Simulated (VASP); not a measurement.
Output of a VASP run:

### OUTCAR
```
 ion  position               nearest neighbor table
   1  0.000  0.000  0.000-   2 2.23   2 2.23   2 2.23   2 2.23   2 2.23   2 2.23
   2  0.500  0.500  0.500-   1 2.23   1 2.23   1 2.23   1 2.23   1 2.23   1 2.23
  LATTYP: Found a face centered cubic cell.
 ALAT       =     4.4600000000
 Subroutine PRICEL returns:
 Original cell was already a primitive cell.
 Subroutine GETGRP returns: Found 48 space group operations
The static configuration has the point symmetry O_h .
The dynamic configuration has the point symmetry O_h .
 Subroutine INISYM returns: Found 48 space group operations
 Subroutine IBZKPT returns following result:
 Found     84 irreducible k-points:

 Following reciprocal coordinates:
            Coordinates               Weight
  0.000000  0.000000  0.000000      1.000000
  0.076923  0.000000  0.000000      8.000000
  0.153846  0.000000  0.000000      8.000000
  0.230769  0.000000  0.000000      8.000000
  0.307692  0.000000  0.000000      8.000000
  0.384615  0.000000  0.000000      8.000000
  0.461538  0.000000  0.000000      8.000000
  0.076923  0.076923  0.000000      6.000000
  0.153846  0.076923  0.000000     24.000000
  0.230769  0.076923  0.000000     24.000000
  0.307692  0.076923  0.000000     24.000000
  0.384615  0.076923  0.000000     24.000000
  0.461538  0.076923  0.000000     24.000000
 -0.461538  0.076923  0.000000     24.000000
 -0.384615  0.076923  0.000000     24.000000
 -0.307692  0.076923  0.000000     24.000000
 -0.230769  0.076923  0.000000     24.000000
 -0.153846  0.076923  0.000000     24.000000
 -0.076923  0.076923  0.000000     12.000000
  0.153846  0.153846  0.000000      6.000000
  0.230769  0.153846  0.000000     24.000000
  0.307692  0.153846  0.000000     24.000000
  0.384615  0.153846  0.000000     24.000000
  0.461538  0.153846  0.000000     24.000000
 -0.461538  0.153846  0.000000     24.000000
 -0.384615  0.153846  0.000000     24.000000
 -0.307692  0.153846  0.000000     24.000000
 -0.230769  0.153846  0.000000     24.000000
 -0.153846  0.153846  0.000000     12.000000
  0.230769  0.230769  0.000000      6.000000
  0.307692  0.230769  0.000000     24.000000
  0.384615  0.230769  0.000000     24.000000
  0.461538  0.230769  0.000000     24.000000
 -0.461538  0.230769  0.000000     24.000000
 -0.384615  0.230769  0.000000     24.000000
 -0.307692  0.230769  0.000000     24.000000
 -0.230769  0.230769  0.000000     12.000000
  0.307692  0.307692  0.000000      6.000000
  0.384615  0.307692  0.000000     24.000000
  0.461538  0.307692  0.000000     24.000000
   k-points           NKPTS =     84   k-points in BZ     NKDIM =     84   number of bands    NBANDS=     11
   number of dos      NEDOS =    301   number of ions     NIONS =      2
   total plane-waves  NPLWV =  13824
   dimension x,y,z NGX =    24 NGY =   24 NGZ =   24
   dimension x,y,z NGXF=    48 NGYF=   48 NGZF=   48
   ions per type =               1   1
   PREC   = accura    normal or accurate (medium, high low for compatibility)
   ISTART =      0    job   : 0-new  1-cont  2-samecut
   ICHARG =      2    charge: 1-file 2-atom 10-const
   ISPIN  =      1    spin polarized calculation?
   LNONCOLLINEAR =      F non collinear calculations
   LSORBIT =      F    spin-orbit coupling
   INIWAV =      1    electr: 0-lowe 1-rand  2-diag
   ENCUT  =  520.0 eV  38.22 Ry    6.18 a.u.   5.86  5.86  5.86*2*pi/ulx,y,z
   NELM   =    100;   NELMIN=  2; NELMDL= -5     # of ELM steps
   EDIFF  = 0.1E-05   stopping-criterion for ELM
   LREAL  =      F    real-space projection
   NLSPLINE    = F    spline interpolate recip. space projectors
   LMAXMIX     =    6 max onsite mixed and CHGCAR
   VOSKOWN=      0    Vosko Wilk Nusair interpolation
   EDIFFG = -.1E-01   stopping-criterion for IOM
   NSW    =     60    number of steps for IOM
   NBLOCK =      1;   KBLOCK =     60    inner block; outer block
   IBRION =      2    ionic relax: 0-MD 1-quasi-New 2-CG
...
```

**OSZICAR**
```
       N       E                     dE             d eps       ncg     rms          rms(c)
DAV:   1     0.789304524839E+02    0.78930E+02   -0.83058E+03  1848   0.133E+03
DAV:   2    -0.225317308633E+02   -0.10146E+03   -0.97333E+02  2098   0.323E+02
DAV:   3    -0.256337170727E+02   -0.31020E+01   -0.30351E+01  2347   0.506E+01
DAV:   4    -0.256781496999E+02   -0.44433E-01   -0.44083E-01  2132   0.573E+00
DAV:   5    -0.256790741634E+02   -0.92446E-03   -0.91654E-03  2396   0.590E-01    0.251E+01
DAV:   6    -0.222835348568E+02    0.33955E+01   -0.16219E+01  2013   0.320E+01    0.967E+00
DAV:   7    -0.222294138070E+02    0.54121E-01   -0.32797E-01  2046   0.523E+00    0.587E+00
DAV:   8    -0.222053122747E+02    0.24102E-01   -0.69312E-02  1991   0.252E+00    0.404E-01
DAV:   9    -0.222039528016E+02    0.13595E-02   -0.12059E-02  2093   0.714E-01    0.195E-01
DAV:  10    -0.222036903013E+02    0.26250E-03   -0.17834E-03  2078   0.392E-01    0.290E-02
DAV:  11    -0.222036817809E+02    0.85204E-05   -0.52192E-05  2170   0.820E-02    0.186E-02
DAV:  12    -0.222036789249E+02    0.28560E-05   -0.89360E-06  2134   0.308E-02    0.830E-03
DAV:  13    -0.222036786407E+02    0.28420E-06   -0.32236E-07   996   0.714E-03
   1 F= -.22796470E+02 E0= -.22796312E+02  d E =-.227965E+02
       N       E                     dE             d eps       ncg     rms          rms(c)
DAV:   1    -0.222029025108E+02    0.77641E-03   -0.47291E-03  1878   0.986E-01    0.134E-01
DAV:   2    -0.222027966224E+02    0.10589E-03   -0.16053E-04  1896   0.165E-01    0.494E-02
DAV:   3    -0.222027706888E+02    0.25934E-04   -0.54420E-05  1989   0.838E-02    0.731E-03
DAV:   4    -0.222027702311E+02    0.45768E-06   -0.36853E-06  2106   0.233E-02
   2 F= -.22796451E+02 E0= -.22796293E+02  d E =0.190689E-04
       N       E                     dE             d eps       ncg     rms          rms(c)
DAV:   1    -0.222034681027E+02   -0.69741E-03   -0.22306E-03  1872   0.677E-01    0.920E-02
DAV:   2    -0.222034185514E+02    0.49551E-04   -0.76041E-05  1890   0.114E-01    0.339E-02
DAV:   3    -0.222034054024E+02    0.13149E-04   -0.25026E-05  1971   0.566E-02    0.506E-03
DAV:   4    -0.222034044150E+02    0.98739E-06   -0.16620E-06  1316   0.162E-02
   3 F= -.22796476E+02 E0= -.22796318E+02  d E =-.592573E-05
```

**OUTCAR**
```
------------------------ aborting loop because EDIFF is reached ----------------------------------------
  Edisp (eV):   -0.59307
  FORCE on cell =-STRESS in cart. coord.  units (eV):
  Direction    XX          YY          ZZ          XY          YZ          ZX
  --------------------------------------------------------------------------------------
  Total       0.00362     0.00362     0.00362     0.00000     0.00000    -0.00000
  in kB       0.26165     0.26165     0.26165     0.00000     0.00000    -0.00000
  external pressure =        0.26 kB  Pullay stress =        0.00 kB
  volume of cell :       22.17
      direct lattice vectors                 reciprocal lattice vectors
     0.000000000  2.229648589  2.229648589    -0.224250585  0.224250585  0.224250585
     2.229648589  0.000000000  2.229648589     0.224250585 -0.224250585  0.224250585
     2.229648589  2.229648589  0.000000000     0.224250585  0.224250585 -0.224250585
  FREE ENERGIE OF THE ION-ELECTRON SYSTEM (eV)
  ---------------------------------------------------
  free  energy   TOTEN  =       -22.7964756751 eV

  energy  without entropy=      -22.7960016357  energy(sigma->0) =      -22.79631766

 reached required accuracy - stopping structural energy minimisation
```
(Selected blocks of OUTCAR.)

**POSCAR**
```
TaC
1
    0.0000000000     2.2300000000     2.2300000000
    2.2300000000     0.0000000000     2.2300000000
    2.2300000000     2.2300000000     0.0000000000
Ta C
1 1
Direct
  0.0000000000   0.0000000000   0.0000000000
  0.5000000000   0.5000000000   0.5000000000
```

Problem. Reconstruct the remaining input files.

Solution. This is not unique; one that fits is the input of the run itself, PBE GGA with D4 dispersion, plane waves, VASP's PBE PAW potentials (set 64).

**INCAR**
```
ISMEAR = 1
EDIFF = 1E-6
IBRION = 2
ALGO = Normal   # blocked Davidson
LWAVE = .False.
EDIFFG = -0.01   # ionic stop
NSW = 60   # most ionic steps
NELM = 100   # most electronic steps
IVDW = 13   # D4
LMAXMIX = 6   # l cut-off of mixed one-centre charges
LCHARG = .False.
ISIF = 3
GGA = PE   # PBE
SIGMA = 0.1   # width (eV)
PREC = Accurate
ENCUT = 520   # plane-wave cut-off (eV)
LREAL = .False.   # projection in real space or not
SYSTEM = TaC
LASPH = .True.   # aspherical one-centre terms
```

**KPOINTS**
```
Automatic mesh
0
Gamma
13 13 13
0 0 0
```

POTCAR, in this order: Ta_pv C (PBE.64 set). Program: vasp_std.

The compound is TaC in the rock salt structure. This run relaxes it. Symmetry was kept, so distortions that lower it aren't found. The electron count is odd and the run is not spin-polarised, which forces a metal.
